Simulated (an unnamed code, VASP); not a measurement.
**InP: VASP beside the unnamed code**

Aim: how closely do two programs agree when they are given the same cell, functional and k mesh? The cell is generated by rule, not measured, and may not be a known phase. Of the first pair: The structure shown is the start of the unnamed-code relaxation below; VASP solves that cell, so the two are compared at the walk's first step.

Method: plane waves, with VASP 6.6.1 beside it; r2SCAN, in the unnamed code.

## Step 1: Starting point

Symmetry: R3m, No. 160, trigonal system. Conventional cell: a = 4.066 Å, b = 4.066 Å, c = 10.577 Å, α = 90.00°, β = 90.00°, γ = 120.00°. Nearest to In lie 4 P at 2.51 to 2.64 Å. P has 4 In at 2.51 to 2.64 Å nearest. Farther neighbours are not listed.

## Step 2: unnamed code: relaxation, r2SCAN

The unnamed code runs on its default PAW (the set named soft_2) files.

The two programs are compared at the cell with which this relaxation starts, whose forces are those of its first step.

Input file input.yaml:

```yaml
crystal:
  lattice:
    - [4.066, 0.0, 0.0]
    - [-2.033, 3.5212592918, 0.0]
    - [0.0, 0.0, 10.5774010764]
  atoms:
    - { symbol: In, position: [0.0, 0.0, 0.0] }
    - { symbol: P, position: [0.0, 0.0, 0.25] }
    - { symbol: In, position: [0.3333333333, 0.6666666667, 0.3333333333] }
    - { symbol: P, position: [0.3333333333, 0.6666666667, 0.5833333333] }
    - { symbol: In, position: [0.6666666667, 0.3333333333, 0.6666666667] }
    - { symbol: P, position: [0.6666666667, 0.3333333333, 0.9166666667] }
kpoints:
  mp_grid: { grid: [6, 6, 2] }
scf:
  occupations: { method: fixed }
  max_iter: 120
hamiltonian:
  xc: r2scan
output: {}
relax:
  f_tol: 0.01
  max_steps: 40
  cell: { fix: [a, b, angles] }
```

Started as:

```sh
dft run input.yaml --threads 4 --pin off --max-ram 10240MiB --backend cpu --events-out ev --progress --plain --runs-dir out
```

Numbers of over 12 decimals in the logs are rounded to 6 here.

The program printed:

```text
Engine: dft, aarch64-unknown-linux-gnu
Pseudopotentials: kind: paw
Pseudopotential: In, paw, valence charge 13, recommended cutoff 500 eV (meta_gga), In.paw
Pseudopotential: P, paw, valence charge 5, recommended cutoff 500 eV (meta_gga), P.paw
Functional definition: r2SCAN
  parameter k0 = 0.174
  parameter k1 = 0.065
  parameter a1 = 4.9479
  exchange = r2scan_x(k0 = k0, k1 = k1, a1 = a1)
  correlation = r2scan_c
Crystal: 6 atoms, lattice volume = 151.441 Å³
Basis set: ecut = 500 eV, 3885 PW (Γ), exchange–correlation on 120×120×320 points (64 copies of the dense FFT grid, shifted against one another)
Bands: 33, of which v1, the nominal top of the filled ones, is band 27 counted from 1 (26 counted from 0)
Symmetry: 18 space group operations
Space group: R3m (ITA 160), of the structure as read, at distance tolerance 5.3e-5 Å
k-points: 14 of 72 (time reversal used)
Non-local potential: In, projectors of the file, l = 0: 2, l = 1: 2, l = 2: 2, l = 3: 2
Non-local potential: P, projectors of the file, l = 0: 2, l = 1: 2, l = 2: 2
PAW form: soft (Blöchl's): semilocal exchange-correlation on the pseudo side does not see the compensation charge
PAW frozen core: In, regenerated for the run's functional (the file was generated under x = pbe(κ = 0.804, μ = 0.219515), c = pbe(β = 0.066725))
PAW frozen core: P, regenerated for the run's functional (the file was generated under x = pbe(κ = 0.804, μ = 0.219515), c = pbe(β = 0.066725))
PAW one-centre angular grid: In, 590 points (default); XC on 289 of its mesh's 2783 points in the sphere
PAW one-centre angular grid: P, 302 points (default); XC on 160 Gauss nodes
Initial density: superposition of atomic densities (neutral atoms: chi_scale 0, normalization atom), corrected by the library's trained network
Initial wavefunctions: pseudopotential atomic-orbital guess
Functional: x = r2scan, c = r2scan; τ floored in thin density (d = 2e-4 eV/Å³)
SCF iter   1: F=—  HF=-19114.994507 eV  |F-HF|=—  |Δ(HF+E_count)|=         —  Δρ=6.59e-3  dr2=4.85e-2  dr2_τ=3.46e-2  ethr=1.77e-3  ⟨swp⟩=5.2  Hψ=1833  notcnv=0  defer=41
preconditioner: auto → Resta (q_TF=auto, 2.297 Å⁻¹)  ε∞=3.5  [insulator: Δε(μ)=0.935 eV  Ē_g=14.046 eV  n_scr=36 (ndim 8)  ℏωp=22.2 eV  f_vac=0.020  ε∞_Penn≈3.5]
SCF iter   2: F=—  HF=-19115.020972 eV  |F-HF|=—  |Δ(HF+E_count)|=   2.65e-2  Δρ=2.60e-3  dr2=6.33e-3  dr2_τ=2.61e-4  ethr=8.98e-5  ⟨swp⟩=3.1  Hψ=1021  notcnv=0  defer=51
SCF iter   3: F=—  HF=-19115.021484 eV  |F-HF|=—  |Δ(HF+E_count)|=   5.12e-4  Δρ=8.46e-4  dr2=8.91e-4  dr2_τ=2.41e-5  ethr=1.17e-5  ⟨swp⟩=3.2  Hψ=864  notcnv=0  defer=37
automatic band count: iteration 3 solves 32 bands in place of 33: the levels show a gap, and the empty bands left out lie too high to hold charge; the band table lists the bands solved (type scf.n_extra_bands for more)
SCF iter   4: F=—  HF=-19115.021700 eV  |F-HF|=—  |Δ(HF+E_count)|=   2.16e-4  Δρ=8.54e-5  dr2=1.82e-5  dr2_τ=3.88e-7  ethr=1.65e-6  ⟨swp⟩=2.9  Hψ=705  notcnv=0  defer=36
SCF iter   5: F=—  HF=-19115.021772 eV  |F-HF|=—  |Δ(HF+E_count)|=   7.17e-5  Δρ=1.95e-5  dr2=5.55e-7  dr2_τ=3.76e-8  ethr=3.38e-8  ⟨swp⟩=2.3  Hψ=841  notcnv=0  defer=34
SCF iter   6: F=-19115.021772 eV  HF=-19115.021772 eV  |F-HF|=1.96e-8  |Δ(HF+E_count)|=   1.26e-7  Δρ=5.65e-6  dr2=5.38e-8  dr2_τ=4.59e-9  ethr=1.85e-10  ⟨swp⟩=5.1  Hψ=1768  notcnv=0
SCF 1 converged in 6 iterations: F = -19115.021772 eV  dr2 = 5.38e-8
  greatest PAW one-centre occupation: 0.981 electrons in one spin orbital (limit 2), on the In atom at site 4 (counted from 0), in its partial waves of l = 2
relax step   1: F+E_penalty+E_count = -19115.02177202 eV  Δ(F+E_penalty+E_count) = +0.000e0 eV  max|allowed force component| = 4.813e-1 eV/Å  Δτ_max = 0.0000 Å  P = +1.877 GPa  Ω = 151.441 Å³  fix = [a, b, alpha, beta, gamma]  reactions: a +4.664, b +4.664 GPa  (6 SCF iters, dr2 threshold 1.00e-7 eV, accepted)
[...]
relax step   2: F+E_penalty+E_count = -19115.08552532 eV  Δ(F+E_penalty+E_count) = -6.375e-2 eV  max|allowed force component| = 1.155e-1 eV/Å  Δτ_max = 0.0270 Å  P = +3.675 GPa  Ω = 147.195 Å³  energy of the carried Pulay correction = +4.131e-4 eV  fix = [a, b, alpha, beta, gamma]  reactions: a +4.511, b +4.511 GPa  (6 SCF iters, dr2 threshold 6.00e-7 eV, accepted)
[...]
relax step   3: F+E_penalty+E_count = -19115.09459386 eV  Δ(F+E_penalty+E_count) = -9.069e-3 eV  max|allowed force component| = 7.482e-3 eV/Å  Δτ_max = 0.0001 Å  P = +2.576 GPa  Ω = 149.206 Å³  energy of the carried Pulay correction = +2.160e-4 eV  fix = [a, b, alpha, beta, gamma]  reactions: a +4.098, b +4.098 GPa  (6 SCF iters, dr2 threshold 6.00e-7 eV, accepted)
[...]
relax step   4: F+E_penalty+E_count = -19115.09527166 eV  Δ(F+E_penalty+E_count) = -6.778e-4 eV  max|allowed force component| = 9.713e-4 eV/Å  Δτ_max = 0.0011 Å  P = +2.818 GPa  Ω = 148.757 Å³  energy of the carried Pulay correction = +2.597e-4 eV  fix = [a, b, alpha, beta, gamma]  reactions: a +4.229, b +4.229 GPa  (4 SCF iters, dr2 threshold 5.48e-7 eV, accepted)
[...]
relax step   5: F+E_penalty+E_count = -19115.09505341 eV  Δ(F+E_penalty+E_count) = +2.182e-4 eV  max|allowed force component| = 9.977e-4 eV/Å  Δτ_max = 0.0000 Å  P = +2.817 GPa  Ω = 148.757 Å³  fix = [a, b, alpha, beta, gamma]  reactions: a +4.228, b +4.228 GPa  stress off target by 5.26e-3 GPa on what of the cell is left free  SCF on the basis re-selected at this cell (its energy is not comparable with the rows above)  (5 SCF iters)
basis re-selected at this cell: Δ(F+E_penalty+E_count) = +2.182e-4 eV, ΔP = -0.001 GPa vs the last step (what re-selecting the basis moved, of the pressure what is left beyond the Pulay correction that the steps carried, after the strain that the cell walked since its last selection, with what the two solves' SCF thresholds leave and, on support functions, any second-order correction that the steps lacked; it is no m [...]
SCF converged after 5 iterations
Free energy (F): -19115.095053 eV
Harris-Foulkes:  -19115.095053 eV  (|F-HF|=3.64e-12)
Internal energy: -19115.095053 eV  (E = F + TS)
E sigma→0 (E₀):  -19115.095053 eV
Fermi energy:    7.123009 eV
--- Per-component energies (eV) ---
  E_band       = -176.436586
  E_kinetic    = 941.856610
  E_local      = -4171.550399  (includes V_loc(G=0)·N_el)
  E_nonlocal   = 1205.005842
  E_hartree    = 1650.009516
  E_xc         = -778.022171
  E_vxc        = -515.111528  (∫ρ·V_xc dr)
  E_paw        = -14284.262869  (= ΣΔE_a)
  E_vpaw       = -967.349502  (= ΣTr[D̂ρ^β])
  E_aug_tail   = 0.000025  (compensation charges beyond the density's cutoff)
  E_vtau       = 30.693270  (kinetic-family band-sum trace: ∫τ·v_τ [+ j·A + Jᵃ·Aᵃ] dr)
  E_ewald      = -3680.755718
  E_core_change = 2.624111  (= ΣΔE_core)
  E_smearing   = -0.000000  (= −TS)
  E_closure    = -0.000000  (closes the sum)
  Σ components = -19115.095053   (vs F -19115.095053, Δ=0.00e0)
--- Forces (eV/Å), atoms counted from 1 ---
  atom   1  In     0.00000000     0.00000000     0.00099780
  atom   2  P      0.00000000    -0.00000000    -0.00099753
  atom   3  In     0.00000000     0.00000000     0.00099780
  atom   4  P      0.00000000    -0.00000000    -0.00099753
  atom   5  In     0.00000000     0.00000000     0.00099780
  atom   6  P      0.00000000    -0.00000000    -0.00099753
  max |Σ_I F_I| component: 7.87e-7 eV/Å
--- Stress (GPa, compression-positive) ---
        4.228286       0.000000      -0.000000
        0.000000       4.228286      -0.000000
       -0.000000       0.000000      -0.005264
  P = ⅓ Tr σ = 2.8171 GPa (28.171 kbar)
--- Relaxed structure (4 steps of the walk, 4 accepted, 1 SCFs on fresh bases) ---
  F+E_penalty+E_count = -19115.09505341 eV   max|allowed force component| = 9.977e-4 eV/Å   (the final SCF, on the basis selected at the relaxed cell)
  cell:  # Å, volume = 148.7575 Å³
    - [4.066000, 0, 0]
    - [-2.033000, 3.521259, 0]
    - [0, 0, 10.389950]
  atoms:
    - { symbol: In, position: [7.089531389783531e-19, 0, 0.00245468] }
    - { symbol: P, position: [-7.08953138978353e-19, 0, 0.247545] }
    - { symbol: In, position: [0.333333, 0.666667, 0.335788] }
    - { symbol: P, position: [0.333333, 0.666667, 0.580879] }
    - { symbol: In, position: [0.666667, 0.333333, 0.669121] }
    - { symbol: P, position: [0.666667, 0.333333, 0.914212] }
```

It took 12 s on 4 threads of Arm Neoverse V2, shared host; peak memory 0.7 GiB.

## Step 3: VASP: single point, r2SCAN, start cell, pair 1

The same cell, functional and mesh now go to VASP, with its own data sets.

Lines of VASP's logs that name or quote its potential files are left out.

Input file INCAR:

```
SYSTEM = InP
PREC = Accurate
ENCUT = 440
EDIFF = 1E-06
NELM = 120
ISMEAR = 0
SIGMA = 0.01
LREAL = .FALSE.
ALGO = Normal
METAGGA = R2SCAN
LASPH = .TRUE.
NBANDS = 33
LORBIT = 11
LWAVE = .FALSE.
LCHARG = .FALSE.
ISIF = 2
GGA_COMPAT = .FALSE.
EFERMI = MIDGAP
LMIXTAU = .TRUE.
KPAR = 2
```

Input file POSCAR:

```
InP
1.0
    4.0660000000      0.0000000000      0.0000000000
   -2.0330000000      3.5212590000      0.0000000000
    0.0000000000      0.0000000000     10.5774010000
In P
3 3
Direct
    0.0000000000      0.0000000000      0.0000000000
    0.3333333333      0.6666666667      0.3333333018
    0.6666666667      0.3333333333      0.6666666982
    0.0000000000      0.0000000000      0.2499999764
    0.3333333333      0.6666666667      0.5833333727
    0.6666666667      0.3333333333      0.9166666745
```

Input file KPOINTS:

```
Automatic mesh
0
Gamma
6 6 2
0 0 0
```

The projector-augmented-wave data sets are In_d and P (PBE family, release 64).

Started as:

```sh
mpirun -np 2 vasp_std
```

The program printed:

```text
[banner, memory and clock lines left out]
running    2 mpi-ranks, on    1 nodes
 distrk:  each k-point on    1 cores,    2 groups
 distr:  one band on    1 cores,    1 groups

 POSCAR found type information on POSCAR InP
 POSCAR found :  2 types and       6 ions
|                                                                             |
|               ----> ADVICE to this user running VASP <----                  |
|                                                                             |
|     You enforced a specific xc type in the INCAR file but a different       |
|     [... a line on the potential file left out ...]
|     I HOPE YOU KNOW WHAT YOU ARE DOING!                                     |
|                                                                             |

 LDA part: xc-table for (None), standard interpolation
 POSCAR, INCAR and KPOINTS ok, starting setup
 FFT: planning ... GRIDC
 FFT: planning ... GRID_SOFT
 FFT: planning ... GRID
 WAVECAR not read
 entering main loop
       N       E                     dE             d eps       ncg     rms          rms(c)
DAV:   1     0.404328997502E+03    0.40433E+03   -0.23154E+04   924   0.171E+03
DAV:   2    -0.516909176041E+02   -0.45602E+03   -0.44777E+03   948   0.435E+02
DAV:   3    -0.105016596456E+03   -0.53326E+02   -0.52343E+02  1126   0.173E+02
DAV:   4    -0.107412699845E+03   -0.23961E+01   -0.23901E+01  1175   0.381E+01
DAV:   5    -0.107538717243E+03   -0.12602E+00   -0.12600E+00  1608   0.738E+00    0.133E+01
DAV:   6    -0.101524986719E+03    0.60137E+01   -0.58238E+00  1246   0.416E+01    0.707E+00
DAV:   7    -0.959023025732E+02    0.56227E+01   -0.15450E+00   934   0.100E+01    0.305E+00
DAV:   8    -0.976435091720E+02   -0.17412E+01   -0.14599E+00   927   0.100E+01    0.184E+00
DAV:   9    -0.966572523924E+02    0.98626E+00   -0.37481E-01   941   0.541E+00    0.721E-01
DAV:  10    -0.964601745567E+02    0.19708E+00   -0.17218E-01  1084   0.319E+00    0.506E-01
DAV:  11    -0.966557490799E+02   -0.19557E+00   -0.77706E-02   948   0.227E+00    0.288E-01
DAV:  12    -0.966840361281E+02   -0.28287E-01   -0.50207E-02  1038   0.156E+00    0.459E-01
DAV:  13    -0.966803905272E+02    0.36456E-02   -0.49240E-03  1130   0.596E-01    0.321E-01
DAV:  14    -0.966950640777E+02   -0.14674E-01   -0.99913E-03  1066   0.668E-01    0.624E-02
DAV:  15    -0.966962510228E+02   -0.11869E-02   -0.18428E-03  1125   0.428E-01    0.107E-01
DAV:  16    -0.966987030976E+02   -0.24521E-02   -0.13732E-03   948   0.259E-01    0.401E-02
DAV:  17    -0.966986215503E+02    0.81547E-04   -0.31726E-04  1155   0.123E-01    0.519E-02
DAV:  18    -0.966986926044E+02   -0.71054E-04   -0.43215E-04   948   0.155E-01    0.216E-02
DAV:  19    -0.966987010175E+02   -0.84131E-05   -0.89681E-05  1405   0.648E-02    0.127E-02
DAV:  20    -0.966987149660E+02   -0.13948E-04   -0.37785E-06   856   0.144E-02    0.181E-02
DAV:  21    -0.966987661134E+02   -0.51147E-04   -0.20812E-05   986   0.371E-02    0.206E-02
DAV:  22    -0.966987726403E+02   -0.65269E-05   -0.17672E-05  1036   0.320E-02    0.353E-02
DAV:  23    -0.966987717099E+02    0.93038E-06   -0.21725E-06   834   0.145E-02
   1 F= -.96698772E+02 E0= -.96698772E+02  d E =0.000000E+00
```

(Continued in part 2 of 2.)

[Lines on the potential files, build, host, timing and source positions are cut from VASP's logs without a mark.]

[Logs are printed without paths, hosts, clocks, repeated set-up lines and the standing remarks that a program may print on its own settings, such as how far it seeks lower states.]

[Hosts, paths, dates, database ids (printed as entryN), source tags and the programs' standing remarks are cut or masked in the printed files.]

[VASP runs that did not converge can be left out without a line of their own.]
